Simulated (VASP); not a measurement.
A VASP calculation is set up with these files.

INCAR:
```
# general
SYSTEM   = FeS2
PREC     = Accurate
ENCUT    = 300   # plane-wave cut-off (eV)
LREAL    = .False.
LASPH    = .True.   # aspherical one-centre terms
ISYM     = 3

# electronic loop
EDIFF    = 1E-6   # SCF stop (eV)
NELM     = 100   # most electronic steps
ALGO     = Normal   # blocked Davidson
LMAXMIX  = 4   # l cut-off of mixed one-centre charges

# smearing
ISMEAR   = -1
SIGMA    = 0.02   # width (eV)

# functional
GGA      = PE   # PBE
LHFCALC  = .True.
AEXX     = 0.25
HFRCUT   = -1
PRECFOCK = Fast

# ions
ISIF     = 2   # forces and stress, cell fixed

# output
LWAVE    = .False.
LCHARG   = .False.
```

POSCAR:
```
FeS2
5.396820
  1.0000000000   0.0000000000   0.0000000000
  0.0000000000   1.0000000000   0.0000000000
  0.0000000000   0.0000000000   1.0000000000
Fe S
4 8
direct
  0.0048700000   0.4973770000   0.4976430000
  0.4985000000   0.5002530000   0.0037230000
  0.5065310000  -0.0050570000   0.4946340000
  0.0034920000   0.0040100000  -0.0006310000
  0.3837110000   0.1173580000   0.8905550000
  0.6121320000   0.8901130000   0.1148170000
  0.1102460000   0.8870770000   0.3869370000
  0.8910020000   0.1185000000   0.6108430000
  0.8810570000   0.3842280000   0.1090870000
  0.1129680000   0.6078330000   0.8895000000
  0.6160520000   0.6110540000   0.6160280000
  0.3794400000   0.3872540000   0.3868630000
```

KPOINTS:
```
Automatic mesh
0
Gamma
2 2 2
0 0 0
```

POTCAR, in this order: Fe S (PBE.64 set). Program: vasp_std.

Translate this PBE0 calculation to the unnamed code.

One equivalent input (not run):
Unnamed-code input:
```yaml
crystal:
  lattice:
    - [5.3968200, 0.0000000, 0.0000000]
    - [0.0000000, 5.3968200, 0.0000000]
    - [0.0000000, 0.0000000, 5.3968200]
  atoms:
    - { symbol: Fe, position: [0.0048700, 0.4973770, 0.4976430] }
    - { symbol: Fe, position: [0.4985000, 0.5002530, 0.0037230] }
    - { symbol: Fe, position: [0.5065310, -0.0050570, 0.4946340] }
    - { symbol: Fe, position: [0.0034920, 0.0040100, -0.0006310] }
    - { symbol: S, position: [0.3837110, 0.1173580, 0.8905550] }
    - { symbol: S, position: [0.6121320, 0.8901130, 0.1148170] }
    - { symbol: S, position: [0.1102460, 0.8870770, 0.3869370] }
    - { symbol: S, position: [0.8910020, 0.1185000, 0.6108430] }
    - { symbol: S, position: [0.8810570, 0.3842280, 0.1090870] }
    - { symbol: S, position: [0.1129680, 0.6078330, 0.8895000] }
    - { symbol: S, position: [0.6160520, 0.6110540, 0.6160280] }
    - { symbol: S, position: [0.3794400, 0.3872540, 0.3868630] }
kpoints:
  mp_grid: { grid: [2, 2, 2] }
hamiltonian:
  xc: pbe0
  pseudopotentials: { kind: paw }
scf:
  occupations: { method: fermi_dirac, width: 0.02 }
  max_iter: 100
output: { forces: true, stress: true, eigenvalues: true }
```
Limits of the translation: each code has its own PAW files, so the cut-off isn't converted (ENCUT is set for VASP's; basis.ecutwfc is left out, and the unnamed code then takes the one that its files recommend); the unnamed code stops its SCF on the density residual and VASP on the energy change (EDIFF).

The structure comes from a computed database's FeS2 entry; how it stands against other phases isn't given here. The cell was not relaxed at this level, atoms are displaced from their ideal sites. The k-mesh is coarse (spacing up to 0.58 per Å, 2π included), so the numbers may not be converged in it.
